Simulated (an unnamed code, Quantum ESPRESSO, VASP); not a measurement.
## Code comparison for WS2 (P1, 6 atoms in the cell)

Self-consistent single point, at a second geometry (atoms moved at random). First geometry:

```yaml
crystal:
  lattice:
    - [1.57500, -2.72798, 0.00000]
    - [1.57500, 2.72798, 0.00000]
    - [0.00000, 0.00000, 12.32000]
  atoms:
    - { symbol: W, position: [0.33333, 0.66667, 0.25000] }
    - { symbol: W, position: [0.66667, 0.33333, 0.75000] }
    - { symbol: S, position: [0.33333, 0.66667, 0.87800] }
    - { symbol: S, position: [0.66667, 0.33333, 0.37800] }
    - { symbol: S, position: [0.66667, 0.33333, 0.12200] }
    - { symbol: S, position: [0.33333, 0.66667, 0.62200] }
```

Second geometry:
```
WS2
1.0
    1.57500    -2.72798     0.00000
    1.57500     2.72798     0.00000
    0.00000     0.00000    12.32000
W S
2 4
Direct
  0.33958   0.66534   0.25132
  0.69920   0.34308   0.75518
  0.33056   0.65893   0.87830
  0.66508   0.32461   0.37469
  0.64428   0.34044   0.12118
  0.32130   0.66759   0.61933
```

Shared settings, as the unnamed code writes them: kpoints.mp_grid.grid = 7 7 2; scf.occupations.method = fermi_dirac; scf.occupations.width = 0.0015 Ry. Potentials and cutoffs stand in the table.

| code | model | ΔF from the first geometry (meV/atom) | pressure (GPa) | largest force (eV/Å) | gap on the mesh (eV) | cutoff |
|---|---|---|---|---|---|---|
| VASP | PBE, VASP's PBE PAW potentials (set 64) | 54.2 | 4.44 | 3.315 | 0.950 | 300 eV |
| unnamed code | PBE, default PAW files | 54.4 | 4.98 | 3.324 | 0.935 | default |
| Quantum ESPRESSO | PBE, SSSP 1.1.2 efficiency (PBE) pseudopotentials | 54.7 | 4.13 | 3.345 | 0.939 | 40 Ry |

Size of the force on each atom (eV/Å): Sizes of forces hide their directions.

| code | W1 | W2 | S3 | S4 | S5 | S6 |
|---|---|---|---|---|---|---|
| VASP | 1.760 | 3.315 | 1.643 | 1.130 | 1.108 | 1.664 |
| unnamed code | 1.764 | 3.324 | 1.643 | 1.123 | 1.114 | 1.673 |
| Quantum ESPRESSO | 1.776 | 3.345 | 1.678 | 1.163 | 1.114 | 1.658 |

Gaps are read on the mesh.

On the unnamed code's run: spin-orbit coupling is off.

The spread over the programs that give each value: ΔF from the first geometry within 0.5 meV/atom; pressure within 0.85 GPa; largest force within 0.030 eV/Å; gap on the mesh within 0.015 eV.

The unnamed code's pressure is given at a fixed set of plane waves, as the other plane-wave codes print theirs.

VASP's run is marked for a possible Pulay error in its stress at this cutoff; no cutoff test was made.

The starting cell has typed, rounded lattice constants, without a prior relaxation at this level. For this run, on top of that: atoms moved at random.

Left out of this page: CP2K, Elk, FLEUR and SIESTA (not drawn, or without a comparable value).

Keys are those of the unnamed code.
